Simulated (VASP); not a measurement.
# MgS (F-43m) in VASP: further runs

The runs below take MgS through single point, relaxation of the atoms, with r2SCAN.

Everything below comes from runs of VASP 6.6.1. Logs are shortened: lines on timing, memory, paths and dates and some standing lists are left out, and cuts for length are marked.

## 1. Starting point

The structure is cubic, space group F-43m (No. 216). Conventional cell: a = 5.663 Å, b = 5.663 Å, c = 5.663 Å, α = 90.00°, β = 90.00°, γ = 90.00°. Mg (site symmetry -43m) has 4 S at 2.45 Å as nearest neighbours. S (site symmetry -43m) has 4 Mg at 2.45 Å as nearest neighbours.

The cell was built by a generator and needn't be a form met in nature.

## 2. Single point, r2SCAN

POSCAR

```
MgS
1.0
    0.0000000000      2.8317202100      2.8317202100
    2.8317202100      0.0000000000      2.8317202100
    2.8317202100      2.8317202100      0.0000000000
Mg S
1 1
Direct
    0.0000000000      0.0000000000      0.0000000000
    0.2500000000      0.2500000000      0.2500000000
```

INCAR.step1

```
SYSTEM = MgS
  PREC = Accurate
  ENCUT = 520
  ISMEAR = 0
  SIGMA = 0.01
  LREAL = .False.
  LASPH = .True.
  NELM = 80
  ISYM = 0
  NBANDS = 11
  GGA = PE
  ALGO = Normal
  EDIFF = 1E-4
  LWAVE = .True.
  LCHARG = .False.
```

INCAR.step2

```
SYSTEM = MgS
  PREC = Accurate
  ENCUT = 520
  EDIFF = 1E-6
  ISMEAR = 0
  SIGMA = 0.01
  LREAL = .False.
  LASPH = .True.
  NELM = 80
  ALGO = Normal
  ISIF = 2
  LWAVE = .False.
  LCHARG = .False.
  METAGGA = R2SCAN
  LMIXTAU = .True.
  ISYM = 0
  NBANDS = 11
  ISTART = 1
```

KPOINTS

```
Automatic mesh
0
Gamma
  3 3 3
  0.25 0.25 0.25
```

Potentials or basis: VASP PAW PBE potentials, release 64 (Mg, S).

The run is started by

```console
> cat potpaw_PBE.64/Mg/POTCAR potpaw_PBE.64/S/POTCAR > POTCAR
> cp INCAR.step1 INCAR
> mpirun -np 1 vasp_std > vasp.out
> cp INCAR.step2 INCAR
> mpirun -np 1 vasp_std > vasp.out
```

OUTCAR:

```text
SYSTEM = MgS
   PREC = Accurate
   ENCUT = 520
   EDIFF = 1E-6
   ISMEAR = 0
   LREAL = .False.
   LASPH = .True.
   NELM = 80
   ISIF = 2
   METAGGA = R2SCAN
   ISYM = 0
   ISTART = 1

 ion  position               nearest neighbor table
   1  0.000  0.000  0.000-   2 2.45   2 2.45   2 2.45   2 2.45
   2  0.250  0.250  0.250-   1 2.45   1 2.45   1 2.45   1 2.45

IMPORTANT INFORMATION: All symmetrisations will be switched off!
NOSYMM: (Re-)initialisation of all symmetry stuff for point group C_1.

----------------------------------------------------------------------------------------

                                     Primitive cell

  volume of cell :      45.4131

  direct lattice vectors                    reciprocal lattice vectors
     0.000000000  2.831720210  2.831720210    -0.176571117  0.176571117  0.176571117
     2.831720210  0.000000000  2.831720210     0.176571117 -0.176571117  0.176571117
     2.831720210  2.831720210  0.000000000     0.176571117  0.176571117 -0.176571117

  length of vectors
     4.004657126  4.004657126  4.004657126     0.305830145  0.305830145  0.305830145

  position of ions in fractional coordinates (direct lattice)
     0.000000000  0.000000000  0.000000000
     0.250000000  0.250000000  0.250000000

  ion indices of the primitive-cell ions
   primitive index   ion index
                 1           1
                 2           2

----------------------------------------------------------------------------------------

 KPOINTS: Automatic mesh

Automatic generation of k-mesh.
 Grid dimensions read from file:
 generate k-points for:    3    3    3

 Generating k-lattice:

  Cartesian coordinates                     Fractional coordinates (reciprocal lattice)
    -0.058857039  0.058857039  0.058857039     0.333333333  0.000000000  0.000000000
     0.058857039 -0.058857039  0.058857039     0.000000000  0.333333333  0.000000000
     0.058857039  0.058857039 -0.058857039     0.000000000  0.000000000  0.333333333

  Length of vectors
     0.101943382  0.101943382  0.101943382

  Shift w.r.t. Gamma in fractional coordinates (k-lattice)
     0.250000000  0.250000000  0.250000000

 Subroutine IBZKPT returns following result:
 ===========================================

 Found    108 irreducible k-points:

 Following reciprocal coordinates:
            Coordinates               Weight
  0.083333  0.083333  0.083333      2.000000
  0.083333  0.000000  0.000000      2.000000
  0.000000  0.000000 -0.083333      2.000000
  0.000000  0.083333  0.000000      2.000000
  0.416667  0.083333  0.083333      2.000000
  0.083333  0.416667  0.083333      2.000000
[... 16 lines left out ...]
  0.000000 -0.333333 -0.083333      2.000000
 -0.333333  0.000000 -0.083333      2.000000
 [... further k-points ...]
   k-points           NKPTS =    108   k-points in BZ     NKDIM =    108   number of bands    NBANDS=     11
   number of dos      NEDOS =    301   number of ions     NIONS =      2
   total plane-waves  NPLWV =  27000
   dimension x,y,z NGX =    30 NGY =   30 NGZ =   30
   dimension x,y,z NGXF=    60 NGYF=   60 NGZF=   60
   ions per type =               1   1
   NGX,Y,Z   is equivalent  to a cutoff of  12.45, 12.45, 12.45 a.u.
   NGXF,Y,Z  is equivalent  to a cutoff of  24.91, 24.91, 24.91 a.u.
 SYSTEM =  MgS
   PREC   = accura    normal or accurate (medium, high low for compatibility)
   ISTART =      1    job   : 0-new  1-cont  2-samecut
   ICHARG =      0    charge: 1-file 2-atom 10-const
   ISPIN  =      1    spin polarized calculation?
   LNONCOLLINEAR =      F non collinear calculations
   LSORBIT =      F    spin-orbit coupling
   LASPH  =      T    aspherical Exc in radial PAW
   ENCUT  =  520.0 eV  38.22 Ry    6.18 a.u.   7.45  7.45  7.45*2*pi/ulx,y,z
   NELM   =     80;   NELMIN=  2; NELMDL=  0     # of ELM steps
   EDIFF  = 0.1E-05   stopping-criterion for ELM
   LREAL  =      F    real-space projection
   EDIFFG = 0.1E-04   stopping-criterion for IOM
   NSW    =      0    number of steps for IOM
   IBRION =     -1    ionic relax: 0-MD 1-quasi-New 2-CG
   NFREE  =      0    steps in history (QN), initial steepest desc. (CG)
   ISIF   =      2    stress and relaxation
   ISYM   =      0    0-nonsym 1-usesym 2-fastsym
   POTIM  = 0.5000    time-step for ionic-motion
   TEBEG  =    0.0;   TEEND  =   0.0 temperature during run
   PSTRESS=    0.0 pullay stress
   NELECT =       8.0000    total number of electrons
   NUPDOWN=      -1.0000    fix difference up-down
   EMIN   =  10.00;   EMAX   =-10.00  energy-range for DOS
   EFERMI =   0.00;   METHOD = LEGACY
   ISMEAR =     0;   SIGMA  =   0.01  broadening in eV -4-tet -1-fermi 0-gaus
   EFERMI_NEDOS =   21; number of points for ismear=-14 and -15
   IALGO  =     38    algorithm
   IMIX   =      4    mixing-type and parameters
     AMIX     =   0.40;   BMIX     =  1.00
     AMIX_MAG =   1.60;   BMIX_MAG =  1.00
  volume/ion in A,a.u.               =      22.71       153.23
  Fermi-wavevector in a.u.,A,eV,Ry     =   0.917722  1.734243 11.459013  0.842214
  Thomas-Fermi vector in A             =   2.042723
   LORBIT       =      0    0 simple, 1 ext, 2 COOP (PROOUT), +10 PAW based schemes
   METAGGA = R2SCAN    functional components
   LHFCALC =     F    Hartree Fock is set to
   AEXX    =    0.0000 exact exchange contribution
   IVDW    =     0    specifies the selected vdW correction
   LEPSILON=     F    determine dielectric tensor
   LRPA    =     F    only Hartree local field effects (RPA)
 non-spin polarized calculation
 Gauss-broadening in eV      SIGMA  =   0.01
  energy-cutoff  :      520.00
  volume of cell :       45.41
 maximum number of plane-waves:      1242
 NGX is ok and might be reduce to    30
   NGX = 15   NGY = 15   NGZ = 15

 number of electron       8.0000001 magnetization

 Free energy of the ion-electron system (eV)
  ---------------------------------------------------
  ext. energy  EPLUGINS =         0.00000000
  ---------------------------------------------------
  free energy    TOTEN  =       -15.41114284 eV

  energy without entropy =      -15.41114284  energy(sigma->0) =      -15.41114284

 E-fermi :   0.8070     XC(G=0):  -8.7646

 val. band max:        0.7613372752   @ k =   0.0000   0.0000  -0.0833
 cond. band min:       5.2213166923   @ k =   0.0833   0.0000   0.0000
 fundamental gap:      4.4599794171
 Fermi energy:         0.8070096770

 k-point     1 :       0.0833    0.0833    0.0833
  band No.  band energies     occupation
      1     -10.9068      2.00000
      2       0.4628      2.00000
      3       0.7613      2.00000
      4       0.7613      2.00000
      5       5.2213      0.00000
      6       9.2678      0.00000
      7       9.4576      0.00000
      8       9.4576      0.00000
      9      11.9663      0.00000
     10      11.9663      0.00000
     11      15.0407      0.00000

 k-point     2 :       0.0833    0.0000    0.0000
  band No.  band energies     occupation
      1     -10.9068      2.00000
      2       0.4628      2.00000
      3       0.7613      2.00000
      4       0.7613      2.00000
      5       5.2213      0.00000
      6       9.2678      0.00000
      7       9.4576      0.00000
      8       9.4576      0.00000
      9      11.9663      0.00000
     10      11.9663      0.00000
     11      15.0407      0.00000

 k-point     3 :       0.0000    0.0000   -0.0833
  band No.  band energies     occupation
      1     -10.9068      2.00000
      2       0.4628      2.00000
      3       0.7613      2.00000
      4       0.7613      2.00000
      5       5.2213      0.00000
      6       9.2678      0.00000
      7       9.4576      0.00000
      8       9.4576      0.00000
      9      11.9663      0.00000
     10      11.9663      0.00000
     11      15.0407      0.00000

 k-point     4 :       0.0000    0.0833    0.0000
  band No.  band energies     occupation
      1     -10.9068      2.00000
      2       0.4628      2.00000
      3       0.7613      2.00000
      4       0.7613      2.00000
      5       5.2213      0.00000
      6       9.2678      0.00000
      7       9.4576      0.00000
      8       9.4576      0.00000
      9      11.9663      0.00000
     10      11.9663      0.00000
     11      15.0407      0.00000

 k-point     5 :       0.4167    0.0833    0.0833
  band No.  band energies     occupation
      1     -10.3691      2.00000
      2      -1.8851      2.00000
      3       0.2521      2.00000
      4       0.5349      2.00000
      5       6.8585      0.00000
      6       8.8054      0.00000
      7       9.2955      0.00000
      8       9.8624      0.00000
      9      12.3551      0.00000
     10      13.7704      0.00000
     11      14.3916      0.00000
[... 211 lines left out ...]
 k-point    21 :      -0.2500   -0.3333   -0.3333
  band No.  band energies     occupation
      1     -10.4779      2.00000
      2      -1.5148      2.00000
      3       0.4290      2.00000
      4       0.4677      2.00000
      5       6.7647      0.00000
      6       8.8796      0.00000
      7       9.4493      0.00000
      8       9.6573      0.00000
      9      11.9326      0.00000
     10      13.0987      0.00000
     11      14.1224      0.00000

 k-point    22 :       0.0833    0.3333    0.0000
  band No.  band energies     occupation
      1     -10.4779      2.00000
      2      -1.5148      2.00000
      3       0.4290      2.00000
      4       0.4677      2.00000
      5       6.7647      0.00000
      6       8.8796      0.00000
      7       9.4492      0.00000
      8       9.6573      0.00000
      9      11.9326      0.00000
     10      13.0987      0.00000
     11      14.1224      0.00000

 k-point    23 :       0.0000   -0.3333   -0.0833
  band No.  band energies     occupation
      1     -10.4779      2.00000
      2      -1.5148      2.00000
      3       0.4290      2.00000
      4       0.4677      2.00000
      5       6.7647      0.00000
      6       8.8796      0.00000
      7       9.4492      0.00000
      8       9.6573      0.00000
      9      11.9326      0.00000
     10      13.0987      0.00000
     11      14.1224      0.00000

 k-point    24 :      -0.3333    0.0000   -0.0833
  band No.  band energies     occupation
      1     -10.4779      2.00000
      2      -1.5148      2.00000
      3       0.4290      2.00000
      4       0.4677      2.00000
      5       6.7647      0.00000
      6       8.8796      0.00000
      7       9.4492      0.00000
      8       9.6573      0.00000
      9      11.9326      0.00000
     10      13.0987      0.00000
     11      14.1224      0.00000

 [... further k-points ...]
[... 5 lines left out ...]
  --------------------------------------------------------------------------------------
  -------------------------------------------------------------------------------------
  Total       -0.0307740     -0.0307740     -0.0307738     -0.0000072     -0.0000062     -0.0000072
  in kB       -1.0857087     -1.0857081     -1.0857030     -0.0002536     -0.0002181     -0.0002534
  external PRESSURE =      -1.0857066 kB  Pullay stress =       0.0000000 kB

 VOLUME and BASIS-vectors are now :
 -----------------------------------------------------------------------------
  energy-cutoff  :      520.00
  volume of cell :       45.41
      direct lattice vectors                 reciprocal lattice vectors
     0.000000000  2.831720210  2.831720210    -0.176571117  0.176571117  0.176571117
     2.831720210  0.000000000  2.831720210     0.176571117 -0.176571117  0.176571117
     2.831720210  2.831720210  0.000000000     0.176571117  0.176571117 -0.176571117

 POSITION                                       TOTAL-FORCE (eV/Angst)
 -----------------------------------------------------------------------------------
      0.00000      0.00000      0.00000         0.000000     -0.000000     -0.000000
      1.41586      1.41586      1.41586        -0.000000      0.000000      0.000000
 -----------------------------------------------------------------------------------
    total drift:                               -0.000004     -0.000004     -0.000004

  FREE ENERGIE OF THE ION-ELECTRON SYSTEM (eV)
  ---------------------------------------------------
  free  energy   TOTEN  =       -15.4111428398 eV

  energy  without entropy=      -15.4111428398  energy(sigma->0) =      -15.41114284
```

It took 1.9 min on 1 thread of Intel Xeon Platinum 8488C (Sapphire Rapids), shared host; peak memory 0.2 GiB.

What came out:

```
Free energy            : -15.4111 eV
Pressure               : -0.1 GPa
Band gap on the k mesh : 4.46 eV, direct
```

Levels at points of the mesh, in eV from the valence-band top:
```
           k point  band 1  band 2  band 3  band 4  band 5  band 6  band 7  band 8  band 9
(0.08, 0.08, 0.08)  -11.67   -0.30    0.00    0.00    4.46    8.51    8.70    8.70   11.21
```

Caveat: the k mesh is coarse (spacing up to 0.64 Å⁻¹), so the values aren't converged; the PAW data sets were made with another functional, which shifts forces and pressure a little. A k mesh can miss the band edges.

## 3. Relaxation of the atoms, r2SCAN

POSCAR is that of step 2.

INCAR.step1

```
SYSTEM = MgS
ALGO = Normal
EDIFF = 1E-4
ENCUT = 520
GGA = PE
ISMEAR = 0
ISYM = 0
LASPH = .TRUE.
LCHARG = .FALSE.
LREAL = .FALSE.
LWAVE = .TRUE.
NELM = 80
PREC = Accurate
SIGMA = 0.01
```

INCAR.step2

```
SYSTEM = MgS
ALGO = Normal
EDIFF = 1E-6
EDIFFG = -0.02
ENCUT = 520
IBRION = 2
ISIF = 2
ISMEAR = 0
ISTART = 1
ISYM = 0
LASPH = .TRUE.
LCHARG = .FALSE.
LMIXTAU = .TRUE.
LREAL = .FALSE.
LWAVE = .FALSE.
METAGGA = R2SCAN
NELM = 80
NSW = 80
PREC = Accurate
SIGMA = 0.01
```

KPOINTS is that of step 2.

Potentials or basis: VASP PAW PBE potentials, release 64 (Mg, S).

The run is started by

```console
> cat potpaw_PBE.64/Mg/POTCAR potpaw_PBE.64/S/POTCAR > POTCAR
> cp INCAR.step1 INCAR
> mpirun -np 1 vasp_std > vasp.out
> cp INCAR.step2 INCAR
> mpirun -np 1 vasp_std > vasp.out
```

Run time: 86 s. Hardware: 1 thread of Intel Xeon Platinum 8488C (Sapphire Rapids), shared host; peak memory 0.19 GiB.

It converged, with:

- Free energy: -15.4111 eV
- Pressure after relaxing: -0.1 GPa
- Band gap on the k mesh: 4.46 eV, direct

Final structure:
```yaml
crystal:
  lattice:
    - [0.00000, 2.83172, 2.83172]
    - [2.83172, 0.00000, 2.83172]
    - [2.83172, 2.83172, 0.00000]
  atoms:
    - { symbol: Mg, position: [0.00000, 0.00000, 0.00000] }
    - { symbol: S, position: [0.25000, 0.25000, 0.25000] }
```

Levels at points of the mesh, in eV from the valence-band top:
| k point | band 1 | band 2 | band 3 | band 4 | band 5 | band 6 | band 7 | band 8 |
| --- | --- | --- | --- | --- | --- | --- | --- | --- |
| (0.08, 0.08, 0.08) | -11.67 | -0.30 | 0.00 | 0.00 | 4.46 | 8.51 | 8.70 | 8.70 |

Caveat: the k mesh is coarse (spacing up to 0.64 Å⁻¹), so the values aren't converged; the relaxation stopped at its first step, so nothing moved; the PAW data sets were made with another functional, which shifts forces and pressure a little.
